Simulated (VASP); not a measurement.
Output of a VASP run:

OUTCAR:
```
 ion  position               nearest neighbor table
   1  0.000  0.000  0.315-   3 2.79   2 2.79   2 2.79   2 2.79   2 2.79
   2  0.500  0.500  0.368-   4 2.79   3 2.79   3 2.79   3 2.79   3 2.79   1 2.79   1 2.79   1 2.79
                             1 2.79
   3  0.000  0.000  0.421-   1 2.79   2 2.79   2 2.79   2 2.79   2 2.79   4 2.79   4 2.79   4 2.79
                             4 2.79   5 2.79
   4  0.500  0.500  0.474-   2 2.79   3 2.79   5 2.79   3 2.79   5 2.79   3 2.79   5 2.79   3 2.79
                             5 2.79   6 2.79
   5  0.000  0.000  0.526-   7 2.79   6 2.79   4 2.79   4 2.79   6 2.79   4 2.79   6 2.79   4 2.79
                             6 2.79   3 2.79
   6  0.500  0.500  0.579-   8 2.79   7 2.79   7 2.79   7 2.79   7 2.79   5 2.79   5 2.79   5 2.79
                             5 2.79   4 2.79
   7  0.000  0.000  0.632-   5 2.79   6 2.79   6 2.79   6 2.79   6 2.79   8 2.79   8 2.79   8 2.79
                             8 2.79
   8  0.500  0.500  0.685-   6 2.79   7 2.79   7 2.79   7 2.79   7 2.79
  LATTYP: Found a simple orthorhombic cell.
 ALAT       =     2.7882083665
 B/A-ratio  =     1.4142137571
 C/A-ratio  =     9.4532671426
 Subroutine PRICEL returns:
 Original cell was already a primitive cell.
 Subroutine GETGRP returns: Found  8 space group operations
The static configuration has the point symmetry C_2v.
 The point group associated with its full space group is D_2h.
The dynamic configuration has the point symmetry C_2v.
 Subroutine INISYM returns: Found  8 space group operations
 Subroutine IBZKPT returns following result:
 Found     24 irreducible k-points:

 Following reciprocal coordinates:
            Coordinates               Weight
  0.000000  0.000000  0.000000      1.000000
  0.100000  0.000000  0.000000      2.000000
  0.200000  0.000000  0.000000      2.000000
  0.300000  0.000000  0.000000      2.000000
  0.400000  0.000000  0.000000      2.000000
  0.500000  0.000000  0.000000      1.000000
  0.000000  0.142857  0.000000      2.000000
  0.100000  0.142857  0.000000      4.000000
  0.200000  0.142857  0.000000      4.000000
  0.300000  0.142857  0.000000      4.000000
  0.400000  0.142857  0.000000      4.000000
  0.500000  0.142857  0.000000      2.000000
  0.000000  0.285714  0.000000      2.000000
  0.100000  0.285714  0.000000      4.000000
  0.200000  0.285714  0.000000      4.000000
  0.300000  0.285714  0.000000      4.000000
  0.400000  0.285714  0.000000      4.000000
  0.500000  0.285714  0.000000      2.000000
  0.000000  0.428571  0.000000      2.000000
  0.100000  0.428571  0.000000      4.000000
  0.200000  0.428571  0.000000      4.000000
  0.300000  0.428571  0.000000      4.000000
  0.400000  0.428571  0.000000      4.000000
  0.500000  0.428571  0.000000      2.000000
   k-points           NKPTS =     24   k-points in BZ     NKDIM =     24   number of bands    NBANDS=     48
   number of dos      NEDOS =    301   number of ions     NIONS =      8
   total plane-waves  NPLWV =  39200
   dimension x,y,z NGX =    14 NGY =   20 NGZ =  140
   dimension x,y,z NGXF=    28 NGYF=   40 NGZF=  280
   ions per type =               8
   PREC   = normal    normal or accurate (medium, high low for compatibility)
   ISTART =      0    job   : 0-new  1-cont  2-samecut
   ICHARG =      2    charge: 1-file 2-atom 10-const
   ISPIN  =      1    spin polarized calculation?
   LNONCOLLINEAR =      F non collinear calculations
   LSORBIT =      F    spin-orbit coupling
   INIWAV =      1    electr: 0-lowe 1-rand  2-diag
   ENCUT  =  400.0 eV  29.40 Ry    5.42 a.u.   4.55  6.43 42.98*2*pi/ulx,y,z
   NELM   =    100;   NELMIN=  4; NELMDL= -5     # of ELM steps
   EDIFF  = 0.1E-04   stopping-criterion for ELM
   LREAL  =      F    real-space projection
   NLSPLINE    = F    spline interpolate recip. space projectors
   LMAXMIX     =    4 max onsite mixed and CHGCAR
   VOSKOWN=      0    Vosko Wilk Nusair interpolation
   EDIFFG = -.3E-01   stopping-criterion for IOM
   NSW    =     50    number of steps for IOM
   NBLOCK =      1;   KBLOCK =     50    inner block; outer block
   IBRION =      2    ionic relax: 0-MD 1-quasi-New 2-CG
   NFREE  =      1    steps in history (QN), initial steepest desc. (CG)
...
```

OSZICAR:
```
...
       N       E                     dE             d eps       ncg     rms          rms(c)
DAV:   1    -0.395754355709E+02    0.82374E-03   -0.14431E+00  2304   0.475E+00    0.132E-01
DAV:   2    -0.395812246635E+02   -0.57891E-02   -0.33319E-02  2488   0.107E+00    0.763E-01
DAV:   3    -0.395771399734E+02    0.40847E-02   -0.13907E-02  2560   0.813E-01    0.104E-01
DAV:   4    -0.395771435311E+02   -0.35576E-05   -0.98180E-04  2616   0.225E-01    0.977E-02
DAV:   5    -0.395770809635E+02    0.62568E-04   -0.20328E-04  2496   0.120E-01    0.561E-02
DAV:   6    -0.395770620295E+02    0.18934E-04   -0.30012E-04  2520   0.761E-02    0.505E-02
DAV:   7    -0.395770465705E+02    0.15459E-04   -0.74696E-05  1888   0.619E-02    0.189E-02
DAV:   8    -0.395770456463E+02    0.92412E-06   -0.11378E-05  1360   0.260E-02
   6 F= -.39577046E+02 E0= -.39575199E+02  d E =-.289031E-02
       N       E                     dE             d eps       ncg     rms          rms(c)
DAV:   1    -0.395771839156E+02   -0.13735E-03   -0.32115E-01  2304   0.225E+00    0.780E-02
DAV:   2    -0.395785943384E+02   -0.14104E-02   -0.80613E-03  2488   0.534E-01    0.372E-01
DAV:   3    -0.395776013090E+02    0.99303E-03   -0.45131E-03  2560   0.468E-01    0.106E-01
DAV:   4    -0.395775784795E+02    0.22830E-04   -0.30867E-04  2544   0.125E-01    0.610E-02
DAV:   5    -0.395775578804E+02    0.20599E-04   -0.99294E-05  2144   0.797E-02    0.439E-02
DAV:   6    -0.395775506312E+02    0.72492E-05   -0.11358E-04  2504   0.636E-02    0.289E-02
DAV:   7    -0.395775467275E+02    0.39037E-05   -0.23879E-05  1256   0.404E-02
   7 F= -.39577547E+02 E0= -.39575674E+02  d E =-.501081E-03
       N       E                     dE             d eps       ncg     rms          rms(c)
DAV:   1    -0.395750106637E+02    0.25400E-02   -0.28917E+00  2304   0.674E+00    0.232E-01
DAV:   2    -0.395860297816E+02   -0.11019E-01   -0.67131E-02  2480   0.152E+00    0.998E-01
DAV:   3    -0.395789946739E+02    0.70351E-02   -0.36971E-02  2544   0.132E+00    0.343E-01
DAV:   4    -0.395786074722E+02    0.38720E-03   -0.28006E-03  2528   0.382E-01    0.188E-01
DAV:   5    -0.395783839692E+02    0.22350E-03   -0.92282E-04  2528   0.239E-01    0.134E-01
DAV:   6    -0.395782955445E+02    0.88425E-04   -0.98808E-04  2512   0.192E-01    0.844E-02
DAV:   7    -0.395782584079E+02    0.37137E-04   -0.21013E-04  2368   0.118E-01    0.528E-02
DAV:   8    -0.395782406216E+02    0.17786E-04   -0.64248E-05  1472   0.563E-02    0.145E-02
DAV:   9    -0.395782405020E+02    0.11964E-06   -0.10726E-05  1368   0.174E-02
   8 F= -.39578241E+02 E0= -.39576280E+02  d E =-.119486E-02
       N       E                     dE             d eps       ncg     rms          rms(c)
DAV:   1    -0.395779738535E+02    0.26677E-03   -0.60589E-01  2304   0.304E+00    0.111E-01
DAV:   2    -0.395803481288E+02   -0.23743E-02   -0.14898E-02  2544   0.711E-01    0.470E-01
DAV:   3    -0.395787784039E+02    0.15697E-02   -0.69231E-03  2536   0.584E-01    0.133E-01
DAV:   4    -0.395787127449E+02    0.65659E-04   -0.99067E-04  2480   0.229E-01    0.828E-02
DAV:   5    -0.395786554594E+02    0.57286E-04   -0.16429E-04  2472   0.102E-01    0.350E-02
DAV:   6    -0.395786676763E+02   -0.12217E-04   -0.17951E-04  2424   0.889E-02    0.479E-02
DAV:   7    -0.395786520684E+02    0.15608E-04   -0.91205E-05  2232   0.806E-02    0.210E-02
DAV:   8    -0.395786486033E+02    0.34651E-05   -0.18413E-05  1296   0.315E-02
   9 F= -.39578649E+02 E0= -.39576575E+02  d E =-.408101E-03
```

OUTCAR:
```
------------------------ aborting loop because EDIFF is reached ----------------------------------------
  FORCE on cell =-STRESS in cart. coord.  units (eV):
  Direction    XX          YY          ZZ          XY          YZ          ZX
  --------------------------------------------------------------------------------------
  Total       -3.1572214     -1.8670871     -0.4977619      0.0000000      0.0000000      0.0000000
  in kB      -17.4559285    -10.3229182     -2.7520703      0.0000000      0.0000000      0.0000000
  external PRESSURE =     -10.1769723 kB  Pullay stress =       0.0000000 kB
  volume of cell :      289.78
      direct lattice vectors                 reciprocal lattice vectors
     2.788208367  0.000000000  0.000000000     0.358653253  0.000000000  0.000000000
     0.000000000  3.943122630  0.000000000     0.000000000  0.253606112  0.000000000
     0.000000000  0.000000000 26.357678538     0.000000000  0.000000000  0.037939608
 POSITION                                       TOTAL-FORCE (eV/Angst)
 -----------------------------------------------------------------------------------
      0.00000      0.00000      8.39147         0.000000      0.000000      0.004026
      1.39410      1.97156      9.65082         0.000000      0.000000      0.015325
      0.00000      0.00000     11.09796         0.000000      0.000000     -0.008742
      1.39410      1.97156     12.48358         0.000000      0.000000     -0.000119
      0.00000      0.00000     13.87410         0.000000      0.000000      0.000119
      1.39410      1.97156     15.25971         0.000000      0.000000      0.008742
      0.00000      0.00000     16.70686         0.000000      0.000000     -0.015325
      1.39410      1.97156     17.96621         0.000000      0.000000     -0.004026
 -----------------------------------------------------------------------------------
    total drift:                                0.000000     -0.000000      0.000000
  FREE ENERGIE OF THE ION-ELECTRON SYSTEM (eV)
  ---------------------------------------------------
  free  energy   TOTEN  =       -39.5786486033 eV

  energy  without entropy=      -39.5724269794  energy(sigma->0) =      -39.57657473

 reached required accuracy - stopping structural energy minimisation
```
(Selected blocks of OUTCAR.)

File POSCAR:
```
Pd(110) slab
1
    2.7882083665    -0.0000000000    -0.0000000000
   -0.0000000000     3.9431226296     0.0000000000
    0.0000000000     0.0000000000    26.3576785378
Pd
8
Direct
  0.0000000000   0.0000000000   0.3148790000
  0.5000000000   0.5000000000   0.3677710000
  0.0000000000   0.0000000000   0.4206620000
  0.5000000000   0.5000000000   0.4735540000
  0.0000000000   0.0000000000   0.5264460000
  0.5000000000   0.5000000000   0.5793380000
  0.0000000000   0.0000000000   0.6322290000
  0.5000000000   0.5000000000   0.6851210000
```

Task: Reconstruct the remaining input files.

Result: Several could match; the one computed here: the input of the run itself, PBE GGA, plane waves, VASP's PBE PAW potentials (set 64).

### INCAR
```
SYSTEM = Pd(110) slab
PREC = Normal; ENCUT = 400; LREAL = .FALSE.
LASPH = .TRUE.
EDIFF = 1E-5; NELM = 100; NELMIN = 4
ALGO = Normal; LMAXMIX = 4
ISMEAR = 1; SIGMA = 0.1
GGA = PE
IBRION = 2; NSW = 50; ISIF = 2
EDIFFG = -0.03
LWAVE = .TRUE.; LCHARG = .FALSE.
DIPOL = 0.5 0.5 0.5
LDIPOL = .TRUE.; IDIPOL = 3
```

File KPOINTS:
```
Automatic mesh
0
G
10 7 1
0 0 0
```

POTCAR, in this order: Pd (PBE.64 set). Program: vasp_std.

The cell is a thin slab with vacuum, built from Pd (fcc): (110) face.
